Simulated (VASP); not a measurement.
# LaP (Pm-3m) in VASP: a series of runs

The runs below take LaP through single point, with r2SCAN.

Everything below comes from runs of VASP 6.6.1. Logs are shortened: lines on timing, memory, paths and dates and some standing lists are left out, and cuts for length are marked.

**1. The cell of the first run**

The structure is cubic, space group Pm-3m (No. 221). The conventional cell has a = 3.650 Å, b = 3.650 Å, c = 3.650 Å, α = 90.00°, β = 90.00°, γ = 90.00°. La (site symmetry m-3m) has 8 P at 3.16 Å and 6 La at 3.65 Å within 4.2 Å. P (site symmetry m-3m) has 8 La at 3.16 Å and 6 P at 3.65 Å within 4.2 Å.

**2. Single point, r2SCAN**

Input file POSCAR:

```
LaP
1.0
    3.6496601442      0.0000000000      0.0000000000
    0.0000000000      3.6496601442      0.0000000000
    0.0000000000      0.0000000000      3.6496601442
La P
1 1
Direct
    0.0000000000      0.0000000000      0.0000000000
    0.5000000000      0.5000000000      0.5000000000
```

Input file INCAR.step1:

```
ALGO     = Normal         # electronic algorithm
EDIFF    = 1E-4           # SCF threshold, eV
ENCUT    = 520            # plane-wave cutoff, eV
GGA      = PE             # functional
ISMEAR   = -1             # smearing method
LASPH    = T              # aspherical terms in the spheres
LCHARG   = F              # write CHGCAR
LREAL    = F              # projectors in reciprocal space
LWAVE    = T              # write WAVECAR
NBANDS   = 15             # bands
NELM     = 100            # most SCF steps
PREC     = Accurate       # precision mode
SIGMA    = 0.02           # smearing width, eV
```

Input file INCAR.step2:

```
ALGO     = Normal         # electronic algorithm
EDIFF    = 1E-7           # SCF threshold, eV
ENCUT    = 520            # plane-wave cutoff, eV
ISIF     = 2              # what is computed and relaxed
ISMEAR   = -1             # smearing method
ISTART   = 1            
LASPH    = T              # aspherical terms in the spheres
LCHARG   = T              # write CHGCAR
LELF     = T              # ELF
LMIXTAU  = T            
LREAL    = F              # projectors in reciprocal space
LVHAR    = T            
LWAVE    = F              # write WAVECAR
METAGGA  = R2SCAN         # meta-GGA
NBANDS   = 15             # bands
NELM     = 100            # most SCF steps
PREC     = Accurate       # precision mode
SIGMA    = 0.02           # smearing width, eV
```

Input file KPOINTS:

```
k-points
0
Gamma
  6 6 6
```

Potentials or basis: VASP PAW PBE potentials, release 64 (La, P).

The run is started by

```
cat potpaw_PBE.64/La/POTCAR potpaw_PBE.64/P/POTCAR > POTCAR
cp INCAR.step1 INCAR
mpirun -np 1 vasp_std > vasp.out
cp INCAR.step2 INCAR
mpirun -np 1 vasp_std > vasp.out
```

OUTCAR:

```text
EDIFF = 1E-7
   ENCUT = 520
   ISIF = 2
   ISMEAR = -1
   ISTART = 1
   LASPH = T
   LREAL = F
   METAGGA = R2SCAN
   NELM = 100
   PREC = Accurate

 ion  position               nearest neighbor table
   1  0.000  0.000  0.000-   2 3.16   2 3.16   2 3.16   2 3.16   2 3.16   2 3.16   2 3.16   2 3.16

   2  0.500  0.500  0.500-   1 3.16   1 3.16   1 3.16   1 3.16   1 3.16   1 3.16   1 3.16   1 3.16

  LATTYP: Found a simple cubic cell.
 ALAT       =     3.6496601442

  Lattice vectors:

 A1 = (   3.6496601442,   0.0000000000,   0.0000000000)
 A2 = (   0.0000000000,   3.6496601442,   0.0000000000)
 A3 = (   0.0000000000,   0.0000000000,   3.6496601442)

Analysis of symmetry for initial positions (statically):
=====================================================================
 Subroutine PRICEL returns:
 Original cell was already a primitive cell.

 Routine SETGRP: Setting up the symmetry group for a
 simple cubic supercell.

 Subroutine GETGRP returns: Found 48 space group operations
 (whereof 48 operations were pure point group operations)
 out of a pool of 48 trial point group operations.

The static configuration has the point symmetry O_h .

Analysis of symmetry for dynamics (positions and initial velocities):
=====================================================================
 Subroutine PRICEL returns:
 Original cell was already a primitive cell.

 Routine SETGRP: Setting up the symmetry group for a
 simple cubic supercell.

 Subroutine GETGRP returns: Found 48 space group operations
 (whereof 48 operations were pure point group operations)
 out of a pool of 48 trial point group operations.

The dynamic configuration has the point symmetry O_h .

 Subroutine INISYM returns: Found 48 space group operations
 (whereof 48 operations are pure point group operations),
 and found     1 'primitive' translations

----------------------------------------------------------------------------------------

                                     Primitive cell

  volume of cell :      48.6135

  direct lattice vectors                    reciprocal lattice vectors
     3.649660144  0.000000000  0.000000000     0.273998115  0.000000000  0.000000000
     0.000000000  3.649660144  0.000000000     0.000000000  0.273998115  0.000000000
     0.000000000  0.000000000  3.649660144     0.000000000  0.000000000  0.273998115

  length of vectors
     3.649660144  3.649660144  3.649660144     0.273998115  0.273998115  0.273998115

  position of ions in fractional coordinates (direct lattice)
     0.000000000  0.000000000  0.000000000
     0.500000000  0.500000000  0.500000000

  ion indices of the primitive-cell ions
   primitive index   ion index
                 1           1
                 2           2

----------------------------------------------------------------------------------------

 KPOINTS: k-points

Automatic generation of k-mesh.
 Grid dimensions read from file:
 generate k-points for:    6    6    6

 Generating k-lattice:

  Cartesian coordinates                     Fractional coordinates (reciprocal lattice)
     0.045666353  0.000000000  0.000000000     0.166666667  0.000000000  0.000000000
     0.000000000  0.045666353  0.000000000     0.000000000  0.166666667  0.000000000
     0.000000000  0.000000000  0.045666353     0.000000000  0.000000000  0.166666667

  Length of vectors
     0.045666353  0.045666353  0.045666353

  Shift w.r.t. Gamma in fractional coordinates (k-lattice)
     0.000000000  0.000000000  0.000000000

 Subroutine IBZKPT returns following result:
 ===========================================

 Found     20 irreducible k-points:

 Following reciprocal coordinates:
            Coordinates               Weight
  0.000000  0.000000  0.000000      1.000000
  0.166667  0.000000  0.000000      6.000000
  0.333333  0.000000  0.000000      6.000000
  0.500000  0.000000  0.000000      3.000000
  0.166667  0.166667  0.000000     12.000000
  0.333333  0.166667  0.000000     24.000000
[... 12 lines left out ...]
  0.500000  0.500000  0.333333      6.000000
  0.500000  0.500000  0.500000      1.000000
   k-points           NKPTS =     20   k-points in BZ     NKDIM =     20   number of bands    NBANDS=     15
   number of dos      NEDOS =    301   number of ions     NIONS =      2
   total plane-waves  NPLWV =  21952
   dimension x,y,z NGX =    28 NGY =   28 NGZ =   28
   dimension x,y,z NGXF=    56 NGYF=   56 NGZF=   56
   ions per type =               1   1
   NGX,Y,Z   is equivalent  to a cutoff of  12.75, 12.75, 12.75 a.u.
   NGXF,Y,Z  is equivalent  to a cutoff of  25.51, 25.51, 25.51 a.u.
 SYSTEM =  unknown system
   PREC   = accura    normal or accurate (medium, high low for compatibility)
   ISTART =      1    job   : 0-new  1-cont  2-samecut
   ICHARG =      0    charge: 1-file 2-atom 10-const
   ISPIN  =      1    spin polarized calculation?
   LNONCOLLINEAR =      F non collinear calculations
   LSORBIT =      F    spin-orbit coupling
   LASPH  =      T    aspherical Exc in radial PAW
   ENCUT  =  520.0 eV  38.22 Ry    6.18 a.u.   6.79  6.79  6.79*2*pi/ulx,y,z
   NELM   =    100;   NELMIN=  2; NELMDL=  0     # of ELM steps
   EDIFF  = 0.1E-06   stopping-criterion for ELM
   LREAL  =      F    real-space projection
   EDIFFG = 0.1E-05   stopping-criterion for IOM
   NSW    =      0    number of steps for IOM
   IBRION =     -1    ionic relax: 0-MD 1-quasi-New 2-CG
   NFREE  =      0    steps in history (QN), initial steepest desc. (CG)
   ISIF   =      2    stress and relaxation
   ISYM   =      2    0-nonsym 1-usesym 2-fastsym
   POTIM  = 0.5000    time-step for ionic-motion
   TEBEG  =    0.0;   TEEND  =   0.0 temperature during run
   PSTRESS=    0.0 pullay stress
   NELECT =      16.0000    total number of electrons
   NUPDOWN=      -1.0000    fix difference up-down
   EMIN   =  10.00;   EMAX   =-10.00  energy-range for DOS
   EFERMI =   0.00;   METHOD = LEGACY
   ISMEAR =    -1;   SIGMA  =   0.02  broadening in eV -4-tet -1-fermi 0-gaus
   EFERMI_NEDOS =   21; number of points for ismear=-14 and -15
   IALGO  =     38    algorithm
   IMIX   =      4    mixing-type and parameters
     AMIX     =   0.40;   BMIX     =  1.00
     AMIX_MAG =   1.60;   BMIX_MAG =  1.00
  volume/ion in A,a.u.               =      24.31       164.03
  Fermi-wavevector in a.u.,A,eV,Ry     =   1.130305  2.135967 17.382666  1.277590
  Thomas-Fermi vector in A             =   2.267001
   LORBIT       =      0    0 simple, 1 ext, 2 COOP (PROOUT), +10 PAW based schemes
   METAGGA = R2SCAN    functional components
   LHFCALC =     F    Hartree Fock is set to
   AEXX    =    0.0000 exact exchange contribution
   IVDW    =     0    specifies the selected vdW correction
   LEPSILON=     F    determine dielectric tensor
   LRPA    =     F    only Hartree local field effects (RPA)
 non-spin polarized calculation
  energy-cutoff  :      520.00
  volume of cell :       48.61
 maximum number of plane-waves:      1357
 NGX is ok and might be reduce to    28
   NGX = 13   NGY = 13   NGZ = 13

 number of electron      16.0000004 magnetization

 Free energy of the ion-electron system (eV)
  ---------------------------------------------------
  ext. energy  EPLUGINS =         0.00000000
  ---------------------------------------------------
  free energy    TOTEN  =       -41.52934087 eV

  energy without entropy =      -41.52809137  energy(sigma->0) =      -41.52871612

 E-fermi :   8.3506     XC(G=0): -10.8719

 val. band max:        8.3100198130   @ k =   0.1667   0.0000   0.0000
 cond. band min:       8.5922405147   @ k =   0.3333   0.0000   0.0000
 fundamental gap:      0.2822207017
 Fermi energy:         8.3506333640

 k-point     1 :       0.0000    0.0000    0.0000
  band No.  band energies     occupation
      1     -25.3696      2.00000
      2      -8.2402      2.00000
      3      -8.2402      2.00000
      4      -8.2402      2.00000
      5      -2.1067      2.00000
      6       7.8648      2.00000
      7       7.8648      2.00000
      8       8.6015      0.00001
      9       8.6015      0.00001
     10       8.6015      0.00001
     11      11.0910      0.00000
     12      11.0910      0.00000
     13      11.0910      0.00000
     14      11.3652      0.00000
     15      11.9142      0.00000

 k-point     2 :       0.1667    0.0000    0.0000
  band No.  band energies     occupation
      1     -25.3456      2.00000
      2      -8.5618      2.00000
      3      -8.2108      2.00000
      4      -8.2108      2.00000
      5      -1.7264      2.00000
      6       6.8381      2.00000
      7       8.0678      2.00000
      8       8.3100      1.76796
      9       8.3100      1.76796
     10       9.3073      0.00000
     11      10.9963      0.00000
     12      11.0758      0.00000
     13      11.0758      0.00000
     14      11.3114      0.00000
     15      11.6435      0.00000

 k-point     3 :       0.3333    0.0000    0.0000
  band No.  band energies     occupation
      1     -25.2970      2.00000
      2      -9.1279      2.00000
      3      -8.1511      2.00000
      4      -8.1511      2.00000
      5      -0.9239      2.00000
      6       5.1264      2.00000
      7       7.7473      2.00000
      8       7.7473      2.00000
      9       8.5922      0.00001
     10      10.5971      0.00000
     11      10.6927      0.00000
     12      11.0570      0.00000
     13      11.0570      0.00000
     14      11.2216      0.00000
     15      11.4968      0.00000
[... 271 lines left out ...]
 k-point    19 :       0.5000    0.5000    0.3333
  band No.  band energies     occupation
      1     -25.1168      2.00000
      2      -8.9347      2.00000
      3      -8.9347      2.00000
      4      -8.6834      2.00000
      5      -0.3676      2.00000
      6       4.7669      2.00000
      7       4.7669      2.00000
      8       5.2328      2.00000
      9      10.9807      0.00000
     10      11.0767      0.00000
     11      11.0767      0.00000
     12      11.4153      0.00000
     13      11.4153      0.00000
     14      11.4497      0.00000
     15      11.5219      0.00000

 k-point    20 :       0.5000    0.5000    0.5000
  band No.  band energies     occupation
      1     -25.0949      2.00000
      2      -8.8864      2.00000
      3      -8.8864      2.00000
      4      -8.8864      2.00000
      5      -0.0005      2.00000
      6       4.3518      2.00000
      7       4.3518      2.00000
      8       4.3518      2.00000
      9      11.0961      0.00000
     10      11.0961      0.00000
     11      11.0961      0.00000
     12      11.4354      0.00000
     13      11.4354      0.00000
     14      11.4354      0.00000
     15      11.5118      0.00000

------------------------ aborting loop because EDIFF is reached ----------------------------------------

  FORCE on cell =-STRESS in cart. coord.  units (eV):
  Direction    XX          YY          ZZ          XY          YZ          ZX
  --------------------------------------------------------------------------------------
  -------------------------------------------------------------------------------------
  Total       -0.0557327     -0.0557327     -0.0557327      0.0000000      0.0000000     -0.0000000
  in kB       -1.8368053     -1.8368053     -1.8368053      0.0000000      0.0000000     -0.0000000
  external PRESSURE =      -1.8368053 kB  Pullay stress =       0.0000000 kB

 VOLUME and BASIS-vectors are now :
 -----------------------------------------------------------------------------
  energy-cutoff  :      520.00
  volume of cell :       48.61
      direct lattice vectors                 reciprocal lattice vectors
     3.649660144  0.000000000  0.000000000     0.273998115  0.000000000  0.000000000
     0.000000000  3.649660144  0.000000000     0.000000000  0.273998115  0.000000000
     0.000000000  0.000000000  3.649660144     0.000000000  0.000000000  0.273998115

 POSITION                                       TOTAL-FORCE (eV/Angst)
 -----------------------------------------------------------------------------------
      0.00000      0.00000      0.00000         0.000000      0.000000      0.000000
      1.82483      1.82483      1.82483         0.000000      0.000000      0.000000
 -----------------------------------------------------------------------------------
    total drift:                               -0.000000     -0.000000     -0.000000

  FREE ENERGIE OF THE ION-ELECTRON SYSTEM (eV)
  ---------------------------------------------------
  free  energy   TOTEN  =       -41.5293408717 eV

  energy  without entropy=      -41.5280913689  energy(sigma->0) =      -41.52871612
```

Run time: 62 s. Hardware: 1 thread of Intel Xeon Platinum 8488C (Sapphire Rapids), shared host; peak memory 0.17 GiB.

Results:

- Free energy: -41.5293 eV
- Pressure: -0.2 GPa
- Band gap on the k mesh: zero (bands 8 and 9 overlap by 0.42 eV)

Levels at points of the mesh, in eV from the Fermi level:
| k point | band 5 | band 6 | band 7 | band 8 | band 9 | band 10 | band 11 | band 12 |
| --- | --- | --- | --- | --- | --- | --- | --- | --- |
| (0.00, 0.00, 0.00) | -10.46 | -0.49 | -0.49 | 0.25 | 0.25 | 0.25 | 2.74 | 2.74 |
| (0.50, 0.00, 0.00) | -8.80 | -4.05 | -0.87 | -0.87 | 0.64 | 2.05 | 2.57 | 2.70 |
| (0.50, 0.50, 0.00) | -9.47 | -1.83 | -1.83 | 0.38 | 0.49 | 2.56 | 2.56 | 2.66 |
| (0.50, 0.50, 0.50) | -8.35 | -4.00 | -4.00 | -4.00 | 2.75 | 2.75 | 2.75 | 3.08 |

Caveat: the PAW data sets were made with another functional, which shifts forces and pressure a little; spin-orbit coupling is left out, which moves the levels of the heavy elements.

**3. Single point, r2SCAN**

POSCAR is that of step 2.

Input file INCAR.step1:

```
SYSTEM = LaP
ALGO = Normal
EDIFF = 1E-4
ENCUT = 520
GGA = PE
ISMEAR = 0
LASPH = .True.
LCHARG = .False.
LREAL = .False.
LWAVE = .True.
NBANDS = 15
NELM = 80
PREC = Accurate
SIGMA = 0.05
```

Input file INCAR.step2:

```
SYSTEM = LaP
ALGO = Normal
EDIFF = 1E-6
ENCUT = 520
ISIF = 2
ISMEAR = 0
ISTART = 1
LASPH = .True.
LCHARG = .False.
LMIXTAU = .True.
LREAL = .False.
LWAVE = .False.
METAGGA = R2SCAN
NBANDS = 15
NELM = 80
PREC = Accurate
SIGMA = 0.05
```

Input file KPOINTS:

```
k-points
0
Gamma
  6 6 6
  0 0 0
```

Potentials or basis: VASP PAW PBE potentials, release 64 (La, P).

The run is started by

```
cat potpaw_PBE.64/La/POTCAR potpaw_PBE.64/P/POTCAR > POTCAR
cp INCAR.step1 INCAR
mpirun -np 1 vasp_std > vasp.out
cp INCAR.step2 INCAR
mpirun -np 1 vasp_std > vasp.out
```

Wall time 66 s (1 thread of Intel Xeon Platinum 8488C (Sapphire Rapids), shared host); peak memory 0.18 GiB.

Results (log left out):

* Free energy: -41.5293 eV
* Pressure: -0.2 GPa
* Band gap on the k mesh: zero (bands 8 and 9 overlap by 0.42 eV)

Levels at points of the mesh, in eV from the Fermi level:
| k point | band 5 | band 6 | band 7 | band 8 | band 9 | band 10 | band 11 | band 12 |
| --- | --- | --- | --- | --- | --- | --- | --- | --- |
| (0.00, 0.00, 0.00) | -10.46 | -0.49 | -0.49 | 0.25 | 0.25 | 0.25 | 2.74 | 2.74 |
| (0.50, 0.00, 0.00) | -8.80 | -4.05 | -0.87 | -0.87 | 0.64 | 2.05 | 2.57 | 2.70 |
| (0.50, 0.50, 0.00) | -9.47 | -1.83 | -1.83 | 0.38 | 0.49 | 2.56 | 2.56 | 2.66 |
| (0.50, 0.50, 0.50) | -8.35 | -4.00 | -4.00 | -4.00 | 2.74 | 2.74 | 2.74 | 3.08 |

Caveat: the PAW data sets were made with another functional, which shifts forces and pressure a little; spin-orbit coupling is left out, which moves the levels of the heavy elements.

**4. Single point, r2SCAN, collinear spin, zero start**

POSCAR is that of step 3.

Input file INCAR.step1:

```
SYSTEM = LaP
PREC = Accurate ; ENCUT = 520
ISMEAR = -1 ; SIGMA = 0.02
LREAL = .FALSE. ; LASPH = .TRUE.
NELM = 150 ; ISPIN = 2
MAGMOM = 0 0 ; LMAXMIX = 6
NBANDS = 19 ; GGA = PE
ALGO = Normal ; EDIFF = 1E-4
LWAVE = .TRUE. ; LCHARG = .FALSE.
```

Input file INCAR.step2:

```
SYSTEM = LaP
PREC = Accurate ; ENCUT = 520
EDIFF = 1E-6 ; ISMEAR = -1
SIGMA = 0.02 ; LREAL = .FALSE.
LASPH = .TRUE. ; NELM = 150
ALGO = Normal ; ISIF = 2
LWAVE = .FALSE. ; LCHARG = .TRUE.
ISPIN = 2 ; MAGMOM = 0 0
LORBIT = 11 ; LMAXMIX = 6
METAGGA = R2SCAN ; LMIXTAU = .TRUE.
LELF = .TRUE. ; LVHAR = .TRUE.
NBANDS = 19 ; ISTART = 1
```

Input file KPOINTS:

```
regular mesh
0
G
  6 6 6
  0 0 0
```

The run is started by

```
cat potpaw_PBE.64/La/POTCAR potpaw_PBE.64/P/POTCAR > POTCAR
cp INCAR.step1 INCAR
mpirun -np 1 vasp_std > vasp.out
cp INCAR.step2 INCAR
mpirun -np 1 vasp_std > vasp.out
```

It took 2.1 min on 1 thread of Intel Xeon Platinum 8488C (Sapphire Rapids), shared host; peak memory 0.21 GiB.

The run converged. Its results:

```yaml
Free_energy: -41.5293 eV
Pressure: -0.2 GPa
Band_gap_on_the_k_mesh: zero (filled and empty bands overlap)
Net_moment: 0.00 μB per cell
Valence_electrons_inside_the_program's_atomic_spheres: La 8.49; P 2.54
```

Levels at points of the mesh, in eV from the Fermi level:
Spin up:
```csv
k point,band 6,band 7,band 8,band 9,band 10,band 11
"(0.00, 0.00, 0.00)",-0.49,-0.49,0.25,0.25,0.25,2.74
"(0.50, 0.00, 0.00)",-4.05,-0.87,-0.87,0.64,2.05,2.57
"(0.50, 0.50, 0.00)",-1.83,-1.83,0.38,0.49,2.56,2.56
"(0.50, 0.50, 0.50)",-4.00,-4.00,-4.00,2.75,2.75,2.75
```
Spin down:
```tsv
k point	band 5	band 6	band 7	band 8	band 9	band 10	band 11	band 12
(0.00, 0.00, 0.00)	-10.46	-0.49	-0.49	0.25	0.25	0.25	2.74	2.74
(0.50, 0.00, 0.00)	-8.80	-4.05	-0.87	-0.87	0.64	2.05	2.57	2.70
(0.50, 0.50, 0.00)	-9.47	-1.83	-1.83	0.38	0.49	2.56	2.56	2.66
(0.50, 0.50, 0.50)	-8.35	-4.00	-4.00	-4.00	2.75	2.75	2.75	3.08
```

Caveat: the PAW data sets were made with another functional, which shifts forces and pressure a little; spin-orbit coupling is left out, which moves the levels of the heavy elements.

**5. Summary**

| spin | smearing | gap on the mesh (eV) | pressure (GPa) |
| --- | --- | --- | --- |
| off | fermi-dirac 0.02 eV | none | -0.2 |
| off | gaussian 0.05 eV | none | -0.2 |
| collinear, zero start | fermi-dirac 0.02 eV | none | -0.2 |

Alike in all rows: task single point; level r2SCAN; potentials or basis VASP PAW PBE potentials, release 64 (La, P); cell as given; k mesh 6 × 6 × 6; cutoff (eV) 520.

Caveats: the PAW data sets were made with another functional, which shifts forces and pressure a little; spin-orbit coupling is left out, which moves the levels of the heavy elements.

Total energies depend on the potentials used, so only differences within one code and one set of settings carry meaning.
